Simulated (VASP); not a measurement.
# Hf4Ir3Rh (a cell with a defect) in VASP: notebook, part 2 of 2

VASP 6.6.1.

### 3 Single point, PBE

INCAR

```
PREC     = Accurate       # precision mode
ENCUT    = 520            # plane-wave cutoff, eV
EDIFF    = 1E-6           # SCF threshold, eV
ISMEAR   = -5             # smearing method
SIGMA    = 0.1            # smearing width, eV
LREAL    = False          # projectors in reciprocal space
LASPH    = True           # aspherical terms in the spheres
NELM     = 100            # most SCF steps
ALGO     = Fast           # electronic algorithm
ISIF     = 2              # what is computed and relaxed
LWAVE    = False          # write WAVECAR
LCHARG   = True           # write CHGCAR
GGA      = PE             # functional
LELF     = True           # ELF
LVHAR    = True         
NBANDS   = 51             # bands
```

KPOINTS

```
Automatic mesh
0
Gamma
  3 3 3
```

POSCAR

```
Hf4Ir3Rh
1.0
    3.2633500000      3.1635690000     -3.2386590000
   -3.3311900000      3.2555380000      3.2627880000
    3.2302520000     -0.0218560000      3.1837050000
Ir Rh Hf
3 1 4
Direct
    0.2422584429      0.2382093436      0.5011836519
    0.5141198105      0.9966383298      0.9988309748
    0.0163552427      0.5199550101      0.9924154676
    0.7719545132      0.7699684520      0.5146376961
    0.0130772909      0.0069739456      0.9896530551
    0.5024788331      0.5104101846     -0.0006309097
    0.7383803202      0.2672967951      0.5184372591
    0.2500333041      0.7580657368      0.5337400360
```

Potentials or basis: VASP PAW PBE potentials, release 64 (Ir, Rh_pv, Hf_pv).

Launch:

```
$ cat potpaw_PBE.64/Ir/POTCAR potpaw_PBE.64/Rh_pv/POTCAR potpaw_PBE.64/Hf_pv/POTCAR > POTCAR
$ mpirun -np 1 vasp_std > vasp.out
```

OUTCAR:

```text
PREC = Accurate
   ENCUT = 520
   EDIFF = 1E-6
   ISMEAR = -5
   LREAL = False
   LASPH = True
   NELM = 100
   ISIF = 2
   GGA = PE

 ion  position               nearest neighbor table
   1  0.242  0.238  0.501-   5 2.68   7 2.72   5 2.74   8 2.75   6 2.82   6 2.86   7 2.87   8 2.94
                             4 3.01   3 3.22   2 3.27   2 3.30   3 3.33
   2  0.514  0.997  0.999-   8 2.65   7 2.72   6 2.74   5 2.76   5 2.82   7 2.84   8 2.93   6 2.95
                             4 3.12   3 3.13   4 3.26   1 3.27   3 3.30   1 3.30
   3  0.016  0.520  0.992-   8 2.59   7 2.73   6 2.73   5 2.78   6 2.85   8 2.87   5 2.91   7 2.94
                             2 3.13   4 3.18   1 3.22   4 3.27   2 3.30   1 3.33
   4  0.772  0.770  0.515-   5 2.63   8 2.69   6 2.79   7 2.80   5 2.84   6 2.88   8 2.89   7 2.90
                             1 3.01   2 3.12   3 3.18   2 3.26   3 3.27
   5  0.013  0.007  0.990-   4 2.63   1 2.68   1 2.74   2 2.76   3 2.78   2 2.82   4 2.84   3 2.91
                             8 3.03   6 3.19   6 3.23   7 3.29   8 3.36   7 3.42
   6  0.502  0.510  0.999-   3 2.73   2 2.74   4 2.79   1 2.82   3 2.85   1 2.86   4 2.88   2 2.95
                             7 3.09   8 3.16   5 3.19   5 3.23   7 3.26   8 3.33
   7  0.738  0.267  0.518-   1 2.72   2 2.72   3 2.73   4 2.80   2 2.84   1 2.87   4 2.90   3 2.94
                             6 3.09   8 3.21   8 3.22   6 3.26   5 3.29   5 3.42
   8  0.250  0.758  0.534-   3 2.59   2 2.65   4 2.69   1 2.75   3 2.87   4 2.89   2 2.93   1 2.94
                             5 3.03   6 3.16   7 3.21   7 3.22   6 3.33   5 3.36

  LATTYP: Found a triclinic cell.
 ALAT       =     4.5355245777
 B/A-ratio  =     1.5806365190
 C/A-ratio  =     1.7250611110
 COS(alpha) =     0.0021259252
 COS(beta)  =     0.5717254800
 COS(gamma) =     0.6276937702

  Lattice vectors:

 A1 = (  -3.2302520000,   0.0218560000,  -3.1837050000)
 A2 = (   0.0330980000,   3.1854250000,  -6.4223640000)
 A3 = (  -3.1624120000,  -6.3972510000,  -3.2078340000)

Analysis of symmetry for initial positions (statically):
=====================================================================
 Subroutine PRICEL returns:
 Original cell was already a primitive cell.

 Routine SETGRP: Setting up the symmetry group for a
 triclinic supercell.

 Subroutine GETGRP returns: Found  1 space group operations
[... 152 lines left out ...]
 RMM-DIIS sequential band-by-band and
 Fermi weights with tetrahedron method with Bloechl corrections
  energy-cutoff  :      520.00
  volume of cell :      134.77
 maximum number of plane-waves:      3649
 NGX is ok and might be reduce to    42
   NGX = 21   NGY = 21   NGZ = 17

 number of electron      81.9999995 magnetization

 Free energy of the ion-electron system (eV)
  ---------------------------------------------------
  ext. energy  EPLUGINS =         0.00000000
  ---------------------------------------------------
  free energy    TOTEN  =       -80.07048627 eV

  energy without entropy =      -80.07048627  energy(sigma->0) =      -80.07048627

 E-fermi :   8.1515     XC(G=0): -12.7586

 val. band max:        8.3218516887   @ k =  -0.0000   0.3333  -0.0000
 cond. band min:       7.9406992874   @ k =  -0.3333   0.3333   0.3333
 fundamental gap:     -0.3811524014
 Fermi energy:         8.1515171391

 k-point     1 :       0.0000    0.0000    0.0000
  band No.  band energies     occupation
      1     -38.4937      2.00000
      2     -38.4707      2.00000
      3     -38.4191      2.00000
      4     -23.0898      2.00000
      5     -23.0804      2.00000
      6     -23.0713      2.00000
[... 745 lines left out ...]
     50       9.8495      0.00000
     51      10.8075      0.00000

------------------------ aborting loop because EDIFF is reached ----------------------------------------

  FORCE on cell =-STRESS in cart. coord.  units (eV):
  Direction    XX          YY          ZZ          XY          YZ          ZX
  --------------------------------------------------------------------------------------
  -------------------------------------------------------------------------------------
  Total        9.4053239     12.2663177      8.4608665      0.9202198     -0.4755739      1.4239592
  in kB      111.8101728    145.8215712    100.5824955     10.9395424     -5.6536069     16.9279786
  external PRESSURE =     119.4047465 kB  Pullay stress =       0.0000000 kB

 VOLUME and BASIS-vectors are now :
 -----------------------------------------------------------------------------
  energy-cutoff  :      520.00
  volume of cell :      134.77
      direct lattice vectors                 reciprocal lattice vectors
     3.263350000  3.163569000 -3.238659000     0.077433767  0.156894539 -0.077488805
    -3.331190000  3.255538000  3.262788000    -0.074206877  0.154713648  0.076353913
     3.230252000 -0.021856000  3.183705000     0.154820524  0.001045975  0.157022574

 POSITION                                       TOTAL-FORCE (eV/Angst)
 -----------------------------------------------------------------------------------
      1.61600      1.53095      1.58825        -0.724107      0.700101      0.171349
      1.58424      4.84922      4.76674         0.640278      0.431680      0.582460
      1.52706      1.72278      4.80309         0.347884     -0.874278      1.004657
      1.61666      4.93755      1.65060        -0.656363     -0.636014      0.130877
      3.21627      0.04244      3.13116         0.462366     -0.184693      1.374760
      3.16770      3.22944      3.21970         0.705770      0.051426      0.279298
      3.19386      3.19478      0.13132         0.089114      0.192106     -1.427784
      0.01480      3.24724      3.36291        -0.864942      0.319673     -2.115618
 -----------------------------------------------------------------------------------
    total drift:                               -0.000311      0.000019      0.000177

  FREE ENERGIE OF THE ION-ELECTRON SYSTEM (eV)
  ---------------------------------------------------
  free  energy   TOTEN  =       -80.0704862666 eV

  energy  without entropy=      -80.0704862666  energy(sigma->0) =      -80.07048627
```

stdout:

```text
POSCAR found type information on POSCAR IrRhHf
 POSCAR found :  3 types and       8 ions
 scaLAPACK will be used
 LDA part: xc-table for (Slater+PW92), standard interpolation
 POSCAR, INCAR and KPOINTS ok, starting setup
 FFT: planning ... GRIDC
 FFT: planning ... GRID_SOFT
 FFT: planning ... GRID
 WAVECAR not read
 entering main loop
 -----------------------------------------------------------------------------
|                                                                             |
|           W    W    AA    RRRRR   N    N  II  N    N   GGGG   !!!           |
|           W    W   A  A   R    R  NN   N  II  NN   N  G    G  !!!           |
|           W    W  A    A  R    R  N N  N  II  N N  N  G       !!!           |
|           W WW W  AAAAAA  RRRRR   N  N N  II  N  N N  G  GGG   !            |
|           WW  WW  A    A  R   R   N   NN  II  N   NN  G    G                |
|           W    W  A    A  R    R  N    N  II  N    N   GGGG   !!!           |
|                                                                             |
|     Tetrahedron method does not include variations of the Fermi             |
|     occupations, so forces and stress will be inaccurate. We suggest        |
|     using a different smearing scheme ISMEAR = 1 or 2 for metals in         |
|     relaxations.                                                            |
|                                                                             |
 -----------------------------------------------------------------------------
```

Wall time 87 s (1 thread of Intel Xeon 6975P-C (Granite Rapids), shared host); peak memory 0.29 GiB.

Results:

| Property | Result |
| --- | --- |
| Free energy | -80.0705 eV |
| Pressure | 11.9 GPa |
| Largest force | 2.308 eV/Å |
| Band gap on the k mesh | none (metal or under the smearing width) |

Forces in eV/Å, atoms in the order of the input:
```
Ir  -0.724  0.700  0.171
Ir   0.640  0.432  0.582
Ir   0.348 -0.874  1.005
Rh  -0.656 -0.636  0.131
Hf   0.462 -0.185  1.375
Hf   0.706  0.051  0.279
Hf   0.089  0.192 -1.428
Hf  -0.865  0.320 -2.116
```

Caveat: the k mesh is coarse (spacing up to 0.46 Å⁻¹), so the values aren't converged; tetrahedron occupations give inexact forces and stress in metals.

### 4 Single point, PBE

INCAR

```
SYSTEM = Hf4Ir3Rh
ALGO     = Fast           ! electronic algorithm
EDIFF    = 1E-7           ! SCF threshold, eV
ENCUT    = 520            ! plane-wave cutoff, eV
GGA      = PE             ! functional
ISIF     = 2              ! what is computed and relaxed
ISMEAR   = -5             ! smearing method
LASPH    = .TRUE.         ! aspherical terms in the spheres
LCHARG   = .FALSE.        ! write CHGCAR
LREAL    = .FALSE.        ! projectors in reciprocal space
LWAVE    = .FALSE.        ! write WAVECAR
NBANDS   = 51             ! bands
NELM     = 100            ! most SCF steps
PREC     = Accurate       ! precision mode
SIGMA    = 0.1            ! smearing width, eV
```

KPOINTS

```
k-points
0
G
  3 3 3
  0 0 0
```

POSCAR

```
Hf4Ir3Rh
1.0
    3.2633500000      3.1635690000     -3.2386590000
   -3.3311900000      3.2555380000      3.2627880000
    3.2302520000     -0.0218560000      3.1837050000
Ir Rh Hf
3 1 4
Direct
    0.2424910528      0.2390347642      0.4973890703
    0.5131877207      0.9961568248      0.9991838114
    0.0157569105      0.5191856102      0.9949925265
    0.7691819369      0.7692296068      0.5144741339
    0.0121983337      0.0095500938      0.9952399208
    0.5020462712      0.5106776452     -0.0014870153
    0.7406513333      0.2660403947      0.5186773583
    0.2520699080      0.7573625759      0.5297946738
```

Launch:

```
$ cat potpaw_PBE.64/Ir/POTCAR potpaw_PBE.64/Rh_pv/POTCAR potpaw_PBE.64/Hf_pv/POTCAR > POTCAR
$ mpirun -np 1 vasp_std > vasp.out
```

Wall time 99 s (1 thread of Intel Xeon 6975P-C (Granite Rapids), shared host); peak memory 0.29 GiB.

Results (log left out):

```
Free energy            : -80.1971 eV
Pressure               : 11.3 GPa
Largest force          : 1.865 eV/Å
Band gap on the k mesh : none (metal or under the smearing width)
```

Forces on the atoms (eV/Å):
```
Ir  -0.504  0.679  0.237
Ir   0.573  0.418  0.548
Ir   0.193 -0.738  0.944
Rh  -0.481 -0.516  0.141
Hf   0.297 -0.301  0.870
Hf   0.749  0.083  0.182
Hf  -0.009  0.174 -1.259
Hf  -0.817  0.203 -1.664
```

Stress tensor (GPa, compression positive):
```
10.78  1.31  1.66
 1.31 13.88 -0.36
 1.66 -0.36  9.31
```

Levels at points of the mesh, in eV from the Fermi level:
```
           k point  band 37  band 38  band 39  band 40  band 41  band 42  band 43  band 44  band 45  band 46
(0.00, 0.00, 0.00)    -1.78    -0.94    -0.60    -0.32    -0.11     0.31     0.58     0.62     0.88     1.49
```

Caveat: the k mesh is coarse (spacing up to 0.46 Å⁻¹), so the values aren't converged; tetrahedron occupations give inexact forces and stress in metals.

### 5 Molecular dynamics, PBE

INCAR

```
ALGO     = Fast           # electronic algorithm
ANDERSEN_PROB= 0.0          
EDIFF    = 1E-5           # SCF threshold, eV
ENCUT    = 520            # plane-wave cutoff, eV
GGA      = PE             # functional
IBRION   = 0              # ionic algorithm
ISIF     = 2              # what is computed and relaxed
ISMEAR   = -5             # smearing method
ISYM     = 0            
LASPH    = True           # aspherical terms in the spheres
LCHARG   = False          # write CHGCAR
LREAL    = False          # projectors in reciprocal space
LWAVE    = False          # write WAVECAR
MDALGO   = 1            
NBANDS   = 51             # bands
NELM     = 100            # most SCF steps
NELMIN   = 4            
NSW      = 20             # ionic steps
POTIM    = 1.0            # step
PREC     = Accurate       # precision mode
RANDOM_SEED= 222211 0 0   
SIGMA    = 0.1            # smearing width, eV
TEBEG    = 300.0        
TEEND    = 300.0
```

KPOINTS

```
k-points
0
Gamma
  3 3 3
```

POSCAR

```
Hf4Ir3Rh
1.0
    3.2633500000      3.1635690000     -3.2386590000
   -3.3311900000      3.2555380000      3.2627880000
    3.2302520000     -0.0218560000      3.1837050000
Ir Rh Hf
3 1 4
Direct
    0.2420040000      0.2375870000      0.5093100000
    0.5167970000      0.9982370000      0.9994300000
    0.0163800000      0.5210480000      0.9880660000
    0.7760930000      0.7711380000      0.5136780000
    0.0143690000      0.0014330000      0.9791640000
    0.5037490000      0.5096000000      0.0025510000
    0.7342640000      0.2695350000      0.5162100000
    0.2465660000      0.7592760000      0.5391150000
```

Launch:

```
$ cat potpaw_PBE.64/Ir/POTCAR potpaw_PBE.64/Rh_pv/POTCAR potpaw_PBE.64/Hf_pv/POTCAR > POTCAR
$ mpirun -np 1 vasp_std > vasp.out
```

It took 6.7 min on 1 thread of Intel Xeon 6975P-C (Granite Rapids), shared host; peak memory 0.4 GiB.

Step by step:
```tsv
step	potential energy change (eV)	largest force (eV/Å)	pressure (GPa)	volume (Å³)	temperature (K)
1	0.0000	3.0489	13.19	134.77	299
2	0.0009	3.0587	13.22	134.77	299
3	0.0005	3.0639	13.22	134.77	300
4	-0.0012	3.0661	13.23	134.77	302
5	-0.0041	3.0651	13.22	134.77	305
6	-0.0083	3.0596	13.23	134.77	310
7	-0.0136	3.0503	13.21	134.77	316
8	-0.0202	3.0370	13.20	134.77	324
9	-0.0280	3.0202	13.17	134.77	332
10	-0.0368	2.9995	13.15	134.77	342
11	-0.0468	2.9751	13.12	134.77	354
12	-0.0577	2.9465	13.09	134.77	366
13	-0.0697	2.9144	13.04	134.77	379
14	-0.0826	2.8782	13.00	134.77	393
15	-0.0963	2.8386	12.95	134.77	408
16	-0.1109	2.7957	12.90	134.77	424
17	-0.1261	2.7493	12.84	134.77	441
18	-0.1420	2.6996	12.78	134.77	459
19	-0.1585	2.6466	12.72	134.77	477
20	-0.1755	2.5906	12.65	134.77	495
```

Caveat: the k mesh is coarse (spacing up to 0.46 Å⁻¹), so the values aren't converged. The run has no spin-orbit coupling, so splittings on Hf, Ir are missing.
